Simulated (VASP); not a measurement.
# Ta3W (Pm-3m) in VASP: relaxation of cell and atoms with r2SCAN

Aim: the relaxation of cell and atoms of Ta3W with r2SCAN.

Everything below comes from runs of VASP 6.6.1. Logs are shortened: lines on timing, memory, paths and dates and some standing lists are left out, and cuts for length are marked.

## 1. The cell of the first run

It takes space group Pm-3m (No. 221, cubic). The conventional cell has a = 4.102 Å, b = 4.102 Å, c = 4.102 Å, α = 90.00°, β = 90.00°, γ = 90.00°. Within 3.8 Å of Ta (site symmetry 4/mmm) lie 8 Ta at 2.90 Å and 4 W at 2.90 Å. W (site symmetry m-3m) has 12 Ta at 2.90 Å within 3.8 Å.

## 2. Relaxation of cell and atoms, r2SCAN

Contents of POSCAR:

```
Ta3W
1.0
    4.1020708328      0.0000000000      0.0000000000
    0.0000000000      4.1020708328      0.0000000000
    0.0000000000      0.0000000000      4.1020708328
Ta W
3 1
Direct
    0.0000000000      0.5000000000      0.5000000000
    0.5000000000      0.0000000000      0.5000000000
    0.5000000000      0.5000000000      0.0000000000
    0.0000000000      0.0000000000      0.0000000000
```

Contents of INCAR.step1:

```
ALGO = Normal
EDIFF = 1E-5
EDIFFG = -0.005
ENCUT = 550
GGA = PE
GGA_COMPAT = F
IBRION = 2
ISIF = 3
ISMEAR = 0
LASPH = T
LCHARG = F
LREAL = F
LWAVE = T
NELM = 120
NELMIN = 4
NSW = 100
PREC = Accurate
SIGMA = 0.1
```

Contents of INCAR.step2:

```
ALGO = Normal
EDIFF = 1E-7
EDIFFG = -0.04
ENCUT = 550
GGA_COMPAT = F
IBRION = 2
ISIF = 3
ISMEAR = 0
ISTART = 1
LASPH = T
LCHARG = F
LMIXTAU = T
LREAL = F
LWAVE = F
METAGGA = R2SCAN
NELM = 120
NELMIN = 4
NSW = 90
PREC = Accurate
SIGMA = 0.1
```

Contents of KPOINTS:

```
k-points
0
Gamma
  4 4 4
```

Potentials or basis: VASP PAW PBE potentials, release 64 (Ta_sv_GW, W_sv).

The run is started by

```bash
$ cat potpaw_PBE.64/Ta_sv_GW/POTCAR potpaw_PBE.64/W_sv/POTCAR > POTCAR
$ cp INCAR.step1 INCAR
$ mpirun -np 1 vasp_std > vasp.out
$ cp INCAR.step2 INCAR
$ mpirun -np 1 vasp_std > vasp.out
```

OUTCAR:

```text
EDIFF = 1E-7
   EDIFFG = -0.04
   ENCUT = 550
   IBRION = 2
   ISIF = 3
   ISMEAR = 0
   ISTART = 1
   LASPH = T
   LREAL = F
   METAGGA = R2SCAN
   NELM = 120
   NELMIN = 4
   NSW = 90
   PREC = Accurate

 ion  position               nearest neighbor table
   1  0.000  0.500  0.500-   2 2.90   3 2.90   4 2.90   3 2.90   4 2.90   2 2.90   4 2.90   4 2.90
                             2 2.90   3 2.90   3 2.90   2 2.90
   2  0.500  0.000  0.500-   1 2.90   3 2.90   4 2.90   3 2.90   4 2.90   1 2.90   3 2.90   3 2.90
                             1 2.90   4 2.90   4 2.90   1 2.90
   3  0.500  0.500  0.000-   1 2.90   2 2.90   4 2.90   1 2.90   2 2.90   2 2.90   4 2.90   2 2.90
                             1 2.90   4 2.90   1 2.90   4 2.90
   4  0.000  0.000  0.000-   1 2.90   2 2.90   3 2.90   1 2.90   2 2.90   1 2.90   3 2.90   1 2.90
                             2 2.90   3 2.90   2 2.90   3 2.90

  LATTYP: Found a simple cubic cell.
 ALAT       =     4.1020708328

  Lattice vectors:

 A1 = (   4.1020708328,   0.0000000000,   0.0000000000)
 A2 = (   0.0000000000,   4.1020708328,   0.0000000000)
 A3 = (   0.0000000000,   0.0000000000,   4.1020708328)

Analysis of symmetry for initial positions (statically):
=====================================================================
 Subroutine PRICEL returns:
 Original cell was already a primitive cell.

 Routine SETGRP: Setting up the symmetry group for a
 simple cubic supercell.

 Subroutine GETGRP returns: Found 48 space group operations
 (whereof 48 operations were pure point group operations)
 out of a pool of 48 trial point group operations.

The static configuration has the point symmetry O_h .

Analysis of symmetry for dynamics (positions and initial velocities):
=====================================================================
 Subroutine PRICEL returns:
 Original cell was already a primitive cell.

 Routine SETGRP: Setting up the symmetry group for a
 simple cubic supercell.

 Subroutine GETGRP returns: Found 48 space group operations
 (whereof 48 operations were pure point group operations)
 out of a pool of 48 trial point group operations.

The dynamic configuration has the point symmetry O_h .

 Subroutine INISYM returns: Found 48 space group operations
 (whereof 48 operations are pure point group operations),
 and found     1 'primitive' translations

----------------------------------------------------------------------------------------

                                     Primitive cell

  volume of cell :      69.0255

  direct lattice vectors                    reciprocal lattice vectors
     4.102070833  0.000000000  0.000000000     0.243779311  0.000000000  0.000000000
     0.000000000  4.102070833  0.000000000     0.000000000  0.243779311  0.000000000
     0.000000000  0.000000000  4.102070833     0.000000000  0.000000000  0.243779311

  length of vectors
     4.102070833  4.102070833  4.102070833     0.243779311  0.243779311  0.243779311

  position of ions in fractional coordinates (direct lattice)
     0.000000000  0.500000000  0.500000000
     0.500000000  0.000000000  0.500000000
     0.500000000  0.500000000  0.000000000
     0.000000000  0.000000000  0.000000000

  ion indices of the primitive-cell ions
   primitive index   ion index
                 1           1
                 2           2
                 3           3
                 4           4

----------------------------------------------------------------------------------------

 KPOINTS: k-points

Automatic generation of k-mesh.
 Grid dimensions read from file:
 generate k-points for:    4    4    4

 Generating k-lattice:

  Cartesian coordinates                     Fractional coordinates (reciprocal lattice)
     0.060944828  0.000000000  0.000000000     0.250000000  0.000000000  0.000000000
     0.000000000  0.060944828  0.000000000     0.000000000  0.250000000  0.000000000
     0.000000000  0.000000000  0.060944828     0.000000000  0.000000000  0.250000000

  Length of vectors
     0.060944828  0.060944828  0.060944828

  Shift w.r.t. Gamma in fractional coordinates (k-lattice)
     0.000000000  0.000000000  0.000000000

 Subroutine IBZKPT returns following result:
 ===========================================

 Found     10 irreducible k-points:

 Following reciprocal coordinates:
            Coordinates               Weight
  0.000000  0.000000  0.000000      1.000000
  0.250000  0.000000  0.000000      6.000000
  0.500000  0.000000  0.000000      3.000000
  0.250000  0.250000  0.000000     12.000000
  0.500000  0.250000  0.000000     12.000000
  0.500000  0.500000  0.000000      3.000000
  0.250000  0.250000  0.250000      8.000000
  0.500000  0.250000  0.250000     12.000000
  0.500000  0.500000  0.250000      6.000000
  0.500000  0.500000  0.500000      1.000000
   k-points           NKPTS =     10   k-points in BZ     NKDIM =     10   number of bands    NBANDS=     31
   number of dos      NEDOS =    301   number of ions     NIONS =      4
   total plane-waves  NPLWV =  32768
   dimension x,y,z NGX =    32 NGY =   32 NGZ =   32
   dimension x,y,z NGXF=    64 NGYF=   64 NGZF=   64
   ions per type =               3   1
   NGX,Y,Z   is equivalent  to a cutoff of  12.97, 12.97, 12.97 a.u.
   NGXF,Y,Z  is equivalent  to a cutoff of  25.94, 25.94, 25.94 a.u.
 SYSTEM =  unknown system
   PREC   = accura    normal or accurate (medium, high low for compatibility)
   ISTART =      1    job   : 0-new  1-cont  2-samecut
   ICHARG =      0    charge: 1-file 2-atom 10-const
   ISPIN  =      1    spin polarized calculation?
   LNONCOLLINEAR =      F non collinear calculations
   LSORBIT =      F    spin-orbit coupling
   LASPH  =      T    aspherical Exc in radial PAW
   ENCUT  =  550.0 eV  40.42 Ry    6.36 a.u.   7.84  7.84  7.84*2*pi/ulx,y,z
   NELM   =    120;   NELMIN=  4; NELMDL=  0     # of ELM steps
   EDIFF  = 0.1E-06   stopping-criterion for ELM
   LREAL  =      F    real-space projection
   EDIFFG = -.4E-01   stopping-criterion for IOM
   NSW    =     90    number of steps for IOM
   IBRION =      2    ionic relax: 0-MD 1-quasi-New 2-CG
   NFREE  =      1    steps in history (QN), initial steepest desc. (CG)
   ISIF   =      3    stress and relaxation
   ISYM   =      2    0-nonsym 1-usesym 2-fastsym
   POTIM  = 0.5000    time-step for ionic-motion
   TEBEG  =    0.0;   TEEND  =   0.0 temperature during run
   PSTRESS=    0.0 pullay stress
   NELECT =      53.0000    total number of electrons
   NUPDOWN=      -1.0000    fix difference up-down
   EMIN   =  10.00;   EMAX   =-10.00  energy-range for DOS
   EFERMI =   0.00;   METHOD = LEGACY
   ISMEAR =     0;   SIGMA  =   0.10  broadening in eV -4-tet -1-fermi 0-gaus
   EFERMI_NEDOS =   21; number of points for ismear=-14 and -15
   IALGO  =     38    algorithm
   IMIX   =      4    mixing-type and parameters
     AMIX     =   0.40;   BMIX     =  1.00
     AMIX_MAG =   1.60;   BMIX_MAG =  1.00
  volume/ion in A,a.u.               =      17.26       116.45
  Fermi-wavevector in a.u.,A,eV,Ry     =   1.499099  2.832886 30.576341  2.247298
  Thomas-Fermi vector in A             =   2.610773
   LORBIT       =      0    0 simple, 1 ext, 2 COOP (PROOUT), +10 PAW based schemes
   METAGGA = R2SCAN    functional components
   LHFCALC =     F    Hartree Fock is set to
   AEXX    =    0.0000 exact exchange contribution
   IVDW    =     0    specifies the selected vdW correction
   LEPSILON=     F    determine dielectric tensor
   LRPA    =     F    only Hartree local field effects (RPA)
 conjugate gradient relaxation of ions
 non-spin polarized calculation
 Gauss-broadening in eV      SIGMA  =   0.10
  energy-cutoff  :      550.00
  volume of cell :       69.03
 maximum number of plane-waves:      2048
 NGX is ok and might be reduce to    32
   NGX = 15   NGY = 15   NGZ = 15

--------------------------------------- Ionic step        1  -------------------------------------------

 number of electron      52.9999996 magnetization

 Free energy of the ion-electron system (eV)
  ---------------------------------------------------
  ext. energy  EPLUGINS =         0.00000000
  ---------------------------------------------------
  free energy    TOTEN  =      -203.10401574 eV

  energy without entropy =     -203.07109302  energy(sigma->0) =     -203.08755438

------------------------ aborting loop because EDIFF is reached ----------------------------------------

  FORCE on cell =-STRESS in cart. coord.  units (eV):
  Direction    XX          YY          ZZ          XY          YZ          ZX
  --------------------------------------------------------------------------------------
  -------------------------------------------------------------------------------------
  Total        4.2693252      4.2693252      4.2693252      0.0000000      0.0000000      0.0000000
  in kB       99.0969650     99.0969650     99.0969650      0.0000000      0.0000000      0.0000000
  external PRESSURE =      99.0969650 kB  Pullay stress =       0.0000000 kB
[... 23 lines left out ...]
  energy  without entropy=     -203.0710930176  energy(sigma->0) =     -203.08755438

--------------------------------------- Ionic step        2  -------------------------------------------

 number of electron      52.9999990 magnetization

 E-fermi :   8.9493     XC(G=0): -13.4871

 val. band max:        8.8544044674   @ k =   0.5000   0.5000   0.2500
 cond. band min:       9.0107030558   @ k =   0.5000   0.2500   0.0000
 fundamental gap:      0.1562985884
 Fermi energy:         8.9492842157

 k-point     1 :       0.0000    0.0000    0.0000
  band No.  band energies     occupation
      1     -66.7123      2.00000
      2     -60.9188      2.00000
      3     -60.8493      2.00000
      4     -60.8493      2.00000
      5     -30.2068      2.00000
      6     -30.2068      2.00000
[... 364 lines left out ...]
  energy  without entropy=     -202.5855956270  energy(sigma->0) =     -202.59401691

--------------------------------------- Ionic step        3  -------------------------------------------

 number of electron      53.0000011 magnetization

 Free energy of the ion-electron system (eV)
  ---------------------------------------------------
  ext. energy  EPLUGINS =         0.00000000
  ---------------------------------------------------
  free energy    TOTEN  =      -203.19113167 eV

  energy without entropy =     -203.16380350  energy(sigma->0) =     -203.17746758

 E-fermi :  10.2420     XC(G=0): -14.1327

 val. band max:       10.2106197608   @ k =   0.5000   0.5000   0.2500
 cond. band min:      10.2503572191   @ k =   0.5000   0.2500   0.0000
 fundamental gap:      0.0397374583
 Fermi energy:        10.2420343161

 k-point     1 :       0.0000    0.0000    0.0000
  band No.  band energies     occupation
      1     -65.1194      2.00000
      2     -59.2562      2.00000
      3     -59.1428      2.00000
      4     -59.1428      2.00000
      5     -28.6960      2.00000
      6     -28.6960      2.00000
[... 360 lines left out ...]
  FREE ENERGIE OF THE ION-ELECTRON SYSTEM (eV)
  ---------------------------------------------------
  free  energy   TOTEN  =      -203.1911316683 eV

  energy  without entropy=     -203.1638035002  energy(sigma->0) =     -203.17746758

 reached required accuracy - stopping structural energy minimisation
```

It took 24 min on 1 thread of AMD EPYC 7R13 (Zen 3), shared host; peak memory 0.18 GiB.

Results:

```yaml
Free_energy: -203.1911 eV
Relaxed_volume: 18.00 Å³/atom
Relaxed_cell: a = 4.161 Å, b = 4.161 Å, c = 4.161 Å, α = 90.00°, β = 90.00°, γ = 90.00°
Space_group_after_relaxing_to_0.1_Å: Pm-3m (No. 221)
Energy_gained_by_relaxing: 21.8 meV/atom
Ionic_steps: 3
Pressure_after_relaxing: -0.3 GPa
Band_gap_on_the_k_mesh: zero (an odd number of electrons rules out a gap without spin polarisation)
```

The path:
```
step  energy change (eV)  largest force (eV/Å)  pressure (GPa)  volume (Å³)
   1              0.0000                0.0000            9.91        69.03
   2              0.5016                0.0000          -20.83        80.25
   3             -0.0871                0.0000           -0.32        72.02
```

Final structure:
```yaml
crystal:
  lattice:
    - [4.16055, 0.00000, 0.00000]
    - [0.00000, 4.16055, 0.00000]
    - [0.00000, 0.00000, 4.16055]
  atoms:
    - { symbol: Ta, position: [0.00000, 0.50000, 0.50000] }
    - { symbol: Ta, position: [0.50000, 0.00000, 0.50000] }
    - { symbol: Ta, position: [0.50000, 0.50000, 0.00000] }
    - { symbol: W, position: [0.00000, 0.00000, 0.00000] }
```

Caveat: the k points lie up to 0.38 Å⁻¹ apart in the final cell, too coarse for converged energies and pressures of a metal; the PAW data sets were made with another functional, which shifts forces and pressure a little; spin-orbit coupling is left out, which moves the levels of the heavy elements.

The gap in the log of VASP goes by the Fermi energy; the results here count the filled bands.